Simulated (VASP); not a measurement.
**PbSe (Clausthalite): what each functional gives for the gap**

Aim: the gap of PbSe (Clausthalite) on one structure at many levels of theory. The starting structure is a measured crystal structure from the Crystallography Open Database. Cell and atoms stay as given. Meshes and data sets differ where the inputs say so.

Method: Kohn-Sham DFT with plane waves and PAW; 9 levels of theory, named at each step, in VASP 6.6.1.

### Step 1. The structure

Symmetry: Fm-3m, No. 225, cubic system. Conventional cell: a = 6.121 Å, b = 6.121 Å, c = 6.121 Å, α = 90.00°, β = 90.00°, γ = 90.00°. Pb has 6 Se at 3.06 Å nearest. Nearest to Se lie 6 Pb at 3.06 Å. Farther neighbours and most contacts between anions are not listed.

### Step 2. Bands with LDA

LDA, the lowest rung, knows the local density alone.

INCAR reads:

```
SYSTEM = PbSe
PREC = Accurate
ENCUT = 350
EDIFF = 1E-06
NELM = 100
ISMEAR = 0
SIGMA = 0.03
LREAL = .FALSE.
ALGO = Normal
GGA = CA
NBANDS = 22
LORBIT = 11
LWAVE = .FALSE.
LCHARG = .FALSE.
KPAR = 4
```

POSCAR reads:

```
PbSe
1.0
    0.0000000000      3.0606500000      3.0606500000
    3.0606500000      0.0000000000      3.0606500000
    3.0606500000      3.0606500000      0.0000000000
Pb Se
1 1
Direct
    0.0000000000      0.0000000000      0.0000000000
    0.5000000000      0.5000000000      0.5000000000
```

KPOINTS reads:

```
Automatic mesh
0
Gamma
6 6 6
0 0 0
```

KPOINTS_OPT reads:

```
Line mode
10
Line-mode
Reciprocal
  0.00000000   0.00000000   0.00000000 GAMMA
  0.50000000   0.00000000   0.50000000 X

  0.50000000   0.00000000   0.50000000 X
  0.50000000   0.25000000   0.75000000 W

  0.50000000   0.25000000   0.75000000 W
  0.37500000   0.37500000   0.75000000 K

  0.37500000   0.37500000   0.75000000 K
  0.00000000   0.00000000   0.00000000 GAMMA

  0.00000000   0.00000000   0.00000000 GAMMA
  0.50000000   0.50000000   0.50000000 L

  0.50000000   0.50000000   0.50000000 L
  0.62500000   0.25000000   0.62500000 U

  0.62500000   0.25000000   0.62500000 U
  0.50000000   0.25000000   0.75000000 W

  0.50000000   0.25000000   0.75000000 W
  0.50000000   0.50000000   0.50000000 L

  0.50000000   0.50000000   0.50000000 L
  0.37500000   0.37500000   0.75000000 K

  0.62500000   0.25000000   0.62500000 U
  0.50000000   0.00000000   0.50000000 X
```

Potentials, in the order of the species: Pb_d and Se (LDA family, release 64).

Launch:

```console
$ mpirun -np 4 vasp_std
```

The log of the run:

```text
[banner, memory and clock lines left out]
running    4 mpi-ranks, on    1 nodes
 distrk:  each k-point on    1 cores,    4 groups
 distr:  one band on    1 cores,    1 groups

 POSCAR found type information on POSCAR PbSe
 POSCAR found :  2 types and       2 ions
 LDA part: xc-table for (Slater(with rela. corr.)+CA(PZ))
 , standard interpolation
 POSCAR, INCAR and KPOINTS ok, starting setup
 FFT: planning ... GRIDC
 FFT: planning ... GRID_SOFT
 FFT: planning ... GRID
 WAVECAR not read
 entering main loop
       N       E                     dE             d eps       ncg     rms          rms(c)
DAV:   1     0.145286795803E+03    0.14529E+03   -0.71754E+03   746   0.675E+02
DAV:   2     0.100315499251E+01   -0.14428E+03   -0.13724E+03   782   0.239E+02
DAV:   3    -0.947673682844E+01   -0.10480E+02   -0.10419E+02   848   0.692E+01
DAV:   4    -0.972194813160E+01   -0.24521E+00   -0.24513E+00   838   0.111E+01
DAV:   5    -0.973176094078E+01   -0.98128E-02   -0.98126E-02  1010   0.216E+00    0.278E+00
DAV:   6    -0.945789919975E+01    0.27386E+00   -0.56065E-01  1086   0.442E+00    0.162E+00
DAV:   7    -0.944861919446E+01    0.92800E-02   -0.84104E-02   868   0.111E+00    0.842E-01
DAV:   8    -0.944692710565E+01    0.16921E-02   -0.76067E-03   908   0.719E-01    0.103E-01
DAV:   9    -0.944662681028E+01    0.30030E-03   -0.17937E-03  1036   0.291E-01    0.479E-02
DAV:  10    -0.944662750093E+01   -0.69065E-06   -0.13042E-04   830   0.509E-02    0.183E-02
DAV:  11    -0.944662625988E+01    0.12411E-05   -0.16842E-05   980   0.295E-02    0.843E-03
DAV:  12    -0.944662615307E+01    0.10681E-06   -0.73590E-07   562   0.857E-03
   1 F= -.94466262E+01 E0= -.94466260E+01  d E =-.377907E-06
 Start KPOINTS_OPT (optional k-point list driver)
k-point batch [1-16\100]
       N       E                     dE             ncg
DAV:   1     0.568720755130E+03   -0.59864E+04      724
DAV:   2    -0.186198959667E+04   -0.24307E+04      780
DAV:   3    -0.203769239981E+04   -0.17570E+03      864
DAV:   4    -0.204164602721E+04   -0.39536E+01      864
DAV:   5    -0.204179525769E+04   -0.14923E+00      956
DAV:   6    -0.204180166529E+04   -0.64076E-02      952
DAV:   7    -0.204180183645E+04   -0.17116E-03     1016
DAV:   8    -0.204180183977E+04   -0.33192E-05      742
DAV:   9    -0.204180183989E+04   -0.12451E-06      622
[...]
k-point batch [97-100\100]
       N       E                     dE             ncg
DAV:   1     0.664883304986E+04   -0.22026E+04      176
DAV:   2     0.604939975768E+04   -0.59943E+03      194
DAV:   3     0.600905166445E+04   -0.40348E+02      240
DAV:   4     0.600823479104E+04   -0.81687E+00      182
DAV:   5     0.600820561218E+04   -0.29179E-01      272
DAV:   6     0.600820458602E+04   -0.10262E-02      204
DAV:   7     0.600820458070E+04   -0.53189E-05      288
DAV:   8     0.600820458065E+04   -0.46628E-07      170
```

It took 22 s on 4 MPI ranks of AMD EPYC 7R43, shared host; peak memory 0.5 GiB; 84 s of CPU time.

Lines that name or quote the potential files are left out of all logs, and their timing lines are given in words.

Parts of OUTCAR (step 2):

```text
ion  position               nearest neighbor table
   1  0.000  0.000  0.000-   2 3.06   2 3.06   2 3.06   2 3.06   2 3.06   2 3.06
   2  0.500  0.500  0.500-   1 3.06   1 3.06   1 3.06   1 3.06   1 3.06   1 3.06

  LATTYP: Found a face centered cubic cell.
 ALAT       =     6.1213000000

 Subroutine GETGRP returns: Found 48 space group operations
 (whereof 48 operations were pure point group operations)

The static configuration has the point symmetry O_h .

 Found     16 irreducible k-points:

   k-points           NKPTS =     16   k-points in BZ     NKDIM =     16   number of bands    NBANDS=     22

   dimension x,y,z NGX =    28 NGY =   28 NGZ =   28
   dimension x,y,z NGXF=    56 NGYF=   56 NGZF=   56

   ENCUT  =  350.0 eV  25.72 Ry    5.07 a.u.   6.60  6.60  6.60*2*pi/ulx,y,z

   NELECT =      20.0000    total number of electrons

 k-points in reciprocal lattice and weights: Automatic mesh
   0.00000000  0.00000000  0.00000000       0.005
   0.16666667  0.00000000  0.00000000       0.037
   0.33333333  0.00000000  0.00000000       0.037
   0.50000000  0.00000000  0.00000000       0.019
   0.16666667  0.16666667  0.00000000       0.028
   0.33333333  0.16666667  0.00000000       0.111
   0.50000000  0.16666667  0.00000000       0.111
  -0.33333333  0.16666667  0.00000000       0.111
  -0.16666667  0.16666667  0.00000000       0.056
[...]
-0.33333333  0.33333333  0.16666667       0.111
  -0.33333333  0.50000000  0.16666667       0.056

 average (electrostatic) potential at core
       1 -92.3566       2 -59.1596

 E-fermi :   4.9884

 k-point     1 :       0.0000    0.0000    0.0000
  band No.  band energies     occupation
    ...
      6      -8.7088      2.00000
      7      -1.4755      2.00000
      8       3.0380      2.00000
      9       3.0380      2.00000
     10       3.0380      2.00000
     11       9.5084      0.00000
     12       9.5084      0.00000
     13       9.5084      0.00000
     14      11.3834      0.00000
     15      11.3834      0.00000
    ...

 k-point     2 :       0.1667    0.0000    0.0000
  band No.  band energies     occupation
    ...
      6      -8.5006      2.00000
      7      -2.1214      2.00000
      8       3.1124      2.00000
      9       3.1124      2.00000
     10       3.4734      2.00000
     11       7.9378      0.00000
     12       8.4755      0.00000
     13       8.4755      0.00000
     14      11.1387      0.00000
     15      11.9612      0.00000
    ...

 k-point     3 :       0.3333    0.0000    0.0000
  band No.  band energies     occupation
    ...
      6      -7.9831      2.00000
      7      -3.3193      2.00000
      8       3.3151      2.00000
      9       3.3151      2.00000
     10       4.2047      2.00000
     11       6.1574      0.00000
     12       7.1002      0.00000
     13       7.1002      0.00000
     14      11.8888      0.00000
     15      13.4185      0.00000
    ...

  Total       -0.8380669     -0.8380669     -0.8380669     -0.0000000     -0.0000000     -0.0000000
  in kB      -23.4162999    -23.4162999    -23.4162999     -0.0000000     -0.0000000     -0.0000000
  external PRESSURE =     -23.4162999 kB  Pullay stress =       0.0000000 kB

  energy-cutoff  :      350.00
  volume of cell :       57.34
      direct lattice vectors                 reciprocal lattice vectors
     0.000000000  3.060650000  3.060650000    -0.163363991  0.163363991  0.163363991
     3.060650000  0.000000000  3.060650000     0.163363991 -0.163363991  0.163363991
     3.060650000  3.060650000  0.000000000     0.163363991  0.163363991 -0.163363991

 POSITION                                       TOTAL-FORCE (eV/Angst)
 -----------------------------------------------------------------------------------
      0.00000      0.00000      0.00000        -0.000000      0.000000     -0.000000
      3.06065      3.06065      3.06065         0.000000     -0.000000      0.000000
 -----------------------------------------------------------------------------------
    total drift:                                0.000000      0.000000      0.000000

  FREE ENERGIE OF THE ION-ELECTRON SYSTEM (eV)
  ---------------------------------------------------
  free  energy   TOTEN  =        -9.4466261531 eV

  energy  without entropy=       -9.4466257752  energy(sigma->0) =       -9.44662596

 total charge
# of ion       s       p       d       tot
------------------------------------------
    1        1.470   0.555   9.834  11.859
    2        1.474   2.315   0.018   3.806
--------------------------------------------------
tot          2.944   2.870   9.851  15.665

[... 3 further parts left out ...]
```

Spin-orbit coupling is off here; with elements this heavy it can split and shift levels by tenths of an eV, and by up to about 1 eV where a band edge is a 6p state. At this level the cell is under a tension of 2.3 GPa, so at these settings it is away from equilibrium.

LDA gives a direct gap of 0.163 eV.

### Step 3. Bands with PBE

PBE, the usual starting point, adds the gradient of the density.

INCAR: that of step 2 with these lines changed.

```diff
@@ -9,3 +9,3 @@
 ALGO = Normal
-GGA = CA
+GGA = PE
 NBANDS = 22
```

POSCAR is that of step 2.

KPOINTS is that of step 2.

KPOINTS_OPT is that of step 2.

The projector-augmented-wave data sets are Pb_d and Se (PBE family, release 64).

Launch:

```console
$ mpirun -np 4 vasp_std
```

The log of the run:

```text
[banner, memory and clock lines left out]
running    4 mpi-ranks, on    1 nodes
[...]
LDA part: xc-table for (Slater+PW92), standard interpolation
 POSCAR, INCAR and KPOINTS ok, starting setup
[...]
entering main loop
       N       E                     dE             d eps       ncg     rms          rms(c)
DAV:   1     0.146394209804E+03    0.14639E+03   -0.71851E+03   746   0.677E+02
DAV:   2     0.227490086890E+01   -0.14412E+03   -0.13713E+03   776   0.239E+02
DAV:   3    -0.821272206470E+01   -0.10488E+02   -0.10428E+02   848   0.693E+01
DAV:   4    -0.845598912829E+01   -0.24327E+00   -0.24317E+00   838   0.111E+01
[...]
DAV:  10    -0.817918410273E+01   -0.44784E-04   -0.24379E-04   842   0.680E-02    0.208E-02
DAV:  11    -0.817919676461E+01   -0.12662E-04   -0.56593E-05   846   0.584E-02    0.140E-02
DAV:  12    -0.817919646491E+01    0.29970E-06   -0.32674E-06   946   0.104E-02
   1 F= -.81791965E+01 E0= -.81791965E+01  d E =-.105059E-12
 Start KPOINTS_OPT (optional k-point list driver)
k-point batch [1-16\100]
       N       E                     dE             ncg
DAV:   1     0.613068333825E+03   -0.59421E+04      724
DAV:   2    -0.181627229440E+04   -0.24293E+04      780
DAV:   3    -0.199230537986E+04   -0.17603E+03      872
DAV:   4    -0.199618062201E+04   -0.38752E+01      844
DAV:   5    -0.199632831978E+04   -0.14770E+00      962
DAV:   6    -0.199633485908E+04   -0.65393E-02      948
DAV:   7    -0.199633500177E+04   -0.14269E-03     1002
DAV:   8    -0.199633500568E+04   -0.39076E-05      742
DAV:   9    -0.199633500579E+04   -0.10854E-06      610
[...]
k-point batch [97-100\100]
       N       E                     dE             ncg
DAV:   1     0.665929386546E+04   -0.21921E+04      176
DAV:   2     0.606096309254E+04   -0.59833E+03      194
DAV:   3     0.602057814542E+04   -0.40385E+02      240
DAV:   4     0.601976862130E+04   -0.80952E+00      182
DAV:   5     0.601974002264E+04   -0.28599E-01      264
DAV:   6     0.601973852904E+04   -0.14936E-02      206
DAV:   7     0.601973852262E+04   -0.64109E-05      280
DAV:   8     0.601973852256E+04   -0.67371E-07      168
```

Wall time 22 s (4 MPI ranks); peak memory 0.51 GiB; 83 s of CPU time.

Parts of OUTCAR (step 3):

```text
  Total        0.7445376      0.7445376      0.7445376     -0.0000000      0.0000000     -0.0000000
  in kB       20.8030131     20.8030131     20.8030131     -0.0000000      0.0000000     -0.0000000
  external PRESSURE =      20.8030131 kB  Pullay stress =       0.0000000 kB

 POSITION                                       TOTAL-FORCE (eV/Angst)
 -----------------------------------------------------------------------------------
      0.00000      0.00000      0.00000        -0.000000     -0.000000     -0.000000
      3.06065      3.06065      3.06065         0.000000      0.000000      0.000000
 -----------------------------------------------------------------------------------
    total drift:                               -0.000000      0.000000      0.000000

  FREE ENERGIE OF THE ION-ELECTRON SYSTEM (eV)
  ---------------------------------------------------
  free  energy   TOTEN  =        -8.1791964649 eV

  energy  without entropy=       -8.1791964649  energy(sigma->0) =       -8.17919646

[... 2 parts as in an earlier step ...]

[... 1 further part left out ...]
[key lines of the parts left out:]
E-fermi :   5.2198
```

PBE gives a direct gap of 0.293 eV. The least gap is +0.130 eV from that of LDA.

### Step 4. Bands with r2SCAN

r2SCAN adds the kinetic-energy density, costs more than a GGA and is run with LASPH.

INCAR: that of step 3 with these lines changed.

```diff
@@ -9,3 +9,4 @@
 ALGO = Normal
-GGA = PE
+METAGGA = R2SCAN
+LASPH = .TRUE.
 NBANDS = 22
```

POSCAR is that of step 3.

KPOINTS is that of step 3.

KPOINTS_OPT is that of step 3.

Launch:

```console
$ mpirun -np 4 vasp_std
```

The log of the run:

```text
[banner, memory and clock lines left out]
running    4 mpi-ranks, on    1 nodes
[...]
|                                                                             |
|               ----> ADVICE to this user running VASP <----                  |
|                                                                             |
|     You enforced a specific xc type in the INCAR file but a different       |
|     [... a line on the potential file left out ...]
|     I HOPE YOU KNOW WHAT YOU ARE DOING!                                     |
|                                                                             |

 LDA part: xc-table for (None), standard interpolation
 POSCAR, INCAR and KPOINTS ok, starting setup
[...]
entering main loop
       N       E                     dE             d eps       ncg     rms          rms(c)
DAV:   1     0.822883804351E+02    0.82288E+02   -0.73299E+03   746   0.692E+02
DAV:   2    -0.657489680007E+02   -0.14804E+03   -0.14072E+03   776   0.244E+02
[...]
DAV:  12    -0.719297540756E+02    0.34680E-04   -0.89977E-05   958   0.109E-01    0.113E-02
DAV:  13    -0.719297545699E+02   -0.49432E-06   -0.81191E-06  1010   0.279E-02
   1 F= -.71929755E+02 E0= -.71929755E+02  d E =-.915618E-29
 Start KPOINTS_OPT (optional k-point list driver)
k-point batch [1-16\100]
       N       E                     dE             ncg
DAV:   1     0.523699294883E+03   -0.60315E+04      724
DAV:   2    -0.199205577203E+04   -0.25158E+04      772
DAV:   3    -0.217684073683E+04   -0.18478E+03      880
DAV:   4    -0.218087922029E+04   -0.40385E+01      838
DAV:   5    -0.218104214443E+04   -0.16292E+00      996
DAV:   6    -0.218104725953E+04   -0.51151E-02      912
DAV:   7    -0.218104738736E+04   -0.12783E-03     1058
DAV:   8    -0.218104738806E+04   -0.69749E-06      710
[...]
k-point batch [97-100\100]
       N       E                     dE             ncg
DAV:   1     0.663468989111E+04   -0.22167E+04      176
DAV:   2     0.601580978535E+04   -0.61888E+03      188
DAV:   3     0.597406925709E+04   -0.41741E+02      234
DAV:   4     0.597322715238E+04   -0.84210E+00      182
DAV:   5     0.597319669658E+04   -0.30456E-01      264
DAV:   6     0.597319504276E+04   -0.16538E-02      206
DAV:   7     0.597319503480E+04   -0.79656E-05      280
DAV:   8     0.597319503471E+04   -0.85562E-07      174
```

It took 1.8 min on 4 MPI ranks; peak memory 0.51 GiB.

From OUTCAR (step 4):

```text
  Total        0.4302779      0.4302779      0.4302779      0.0000000      0.0000000      0.0000000
  in kB       12.0223307     12.0223307     12.0223307      0.0000000      0.0000000      0.0000000
  external PRESSURE =      12.0223307 kB  Pullay stress =       0.0000000 kB

  FREE ENERGIE OF THE ION-ELECTRON SYSTEM (eV)
  ---------------------------------------------------
  free  energy   TOTEN  =       -71.9297545699 eV

  energy  without entropy=      -71.9297545699  energy(sigma->0) =      -71.92975457

[... 3 parts as in an earlier step ...]

[... 1 further part left out ...]
[key lines of the parts left out:]
E-fermi :   5.1512
```

r2SCAN gives a direct gap of 0.579 eV. The least gap is +0.416 eV from that of LDA.

### Step 5. Bands with TB-mBJ

TB-mBJ is a local potential fitted to gaps: it costs far less than a hybrid but gives no energy. Its energies, forces and stress mean nothing.

INCAR: that of step 4 with these lines changed.

```diff
@@ -4,3 +4,3 @@
 EDIFF = 1E-06
-NELM = 100
+NELM = 150
 ISMEAR = 0
@@ -9,3 +9,3 @@
 ALGO = Normal
-METAGGA = R2SCAN
+METAGGA = MBJ
 LASPH = .TRUE.
```

POSCAR is that of step 4.

KPOINTS is that of step 4.

KPOINTS_OPT is that of step 4.

Launch:

```console
$ mpirun -np 4 vasp_std
```

The log of the run:

```text
[banner, memory and clock lines left out]
running    4 mpi-ranks, on    1 nodes
[...]
[... a notice as in an earlier step ...]

 LDA part: xc-table for (None), standard interpolation
 POSCAR, INCAR and KPOINTS ok, starting setup
[...]
entering main loop
       N       E                     dE             d eps       ncg     rms          rms(c)
DAV:   1     0.142300535397E+04    0.14230E+04   -0.71160E+03   746   0.674E+02
DAV:   2     0.128074309510E+04   -0.14226E+03   -0.13494E+03   782   0.238E+02
DAV:   3     0.127079728739E+04   -0.99458E+01   -0.98895E+01   842   0.677E+01
DAV:   4     0.127056651574E+04   -0.23077E+00   -0.23069E+00   838   0.107E+01
[...]
DAV:  37     0.127197085924E+04   -0.32288E-05   -0.31313E-11   370   0.291E-05    0.211E-05
DAV:  38     0.127197085726E+04   -0.19831E-05   -0.42139E-12   370   0.227E-05    0.172E-05
DAV:  39     0.127197085707E+04   -0.18932E-06    0.27365E-12   370   0.147E-05
   1 F= 0.12719709E+04 E0= 0.12719709E+04  d E =-.802307E-18
 Start KPOINTS_OPT (optional k-point list driver)
k-point batch [1-16\100]
       N       E                     dE             ncg
DAV:   1     0.614024379282E+03   -0.59411E+04      724
DAV:   2    -0.182432486177E+04   -0.24383E+04      772
DAV:   3    -0.200699750520E+04   -0.18267E+03      888
DAV:   4    -0.201137705751E+04   -0.43796E+01      842
DAV:   5    -0.201163017429E+04   -0.25312E+00     1090
DAV:   6    -0.201163636480E+04   -0.61905E-02      892
DAV:   7    -0.201163647789E+04   -0.11309E-03     1092
DAV:   8    -0.201163647919E+04   -0.12964E-05      754
DAV:   9    -0.201163647927E+04   -0.86304E-07      634
[...]
k-point batch [97-100\100]
       N       E                     dE             ncg
DAV:   1     0.665512190713E+04   -0.21963E+04      176
DAV:   2     0.605846802568E+04   -0.59665E+03      188
DAV:   3     0.601789045532E+04   -0.40578E+02      234
DAV:   4     0.601697327125E+04   -0.91718E+00      222
DAV:   5     0.601693253343E+04   -0.40738E-01      260
DAV:   6     0.601693210369E+04   -0.42974E-03      244
DAV:   7     0.601693208494E+04   -0.18755E-04      270
DAV:   8     0.601693208483E+04   -0.11157E-06      186
```

Elapsed: 54 s, on 4 MPI ranks; peak memory 0.55 GiB.

From OUTCAR (step 5):

```text
  Total      -38.7411682    -38.7411682    -38.7411682      0.0000000     -0.0000000     -0.0000000
  in kB    -1082.4610856  -1082.4610856  -1082.4610856      0.0000000     -0.0000000     -0.0000000
  external PRESSURE =   -1082.4610856 kB  Pullay stress =       0.0000000 kB

 POSITION                                       TOTAL-FORCE (eV/Angst)
 -----------------------------------------------------------------------------------
      0.00000      0.00000      0.00000        -0.000000      0.000000     -0.000000
      3.06065      3.06065      3.06065         0.000000     -0.000000      0.000000
 -----------------------------------------------------------------------------------
    total drift:                               -0.000000      0.000000      0.000000

  FREE ENERGIE OF THE ION-ELECTRON SYSTEM (eV)
  ---------------------------------------------------
  free  energy   TOTEN  =      1271.9708570714 eV

  energy  without entropy=     1271.9708570714  energy(sigma->0) =     1271.97085707

[... 2 parts as in an earlier step ...]

[... 1 further part left out ...]
[key lines of the parts left out:]
E-fermi :   5.4167
```

TB-mBJ gives a direct gap of 0.860 eV. The least gap is +0.697 eV from that of LDA.

[end of part 1 of 3]

[Lines on the potential files, build, host, timing and source positions are cut from VASP's logs without a mark.]

[Logs are printed without paths, hosts, clocks, repeated set-up lines and the standing remarks that a program may print on its own settings, such as how far it seeks lower states.]

[Hosts, paths, dates, database ids (printed as entryN), source tags and the programs' standing remarks are cut or masked in the printed files.]
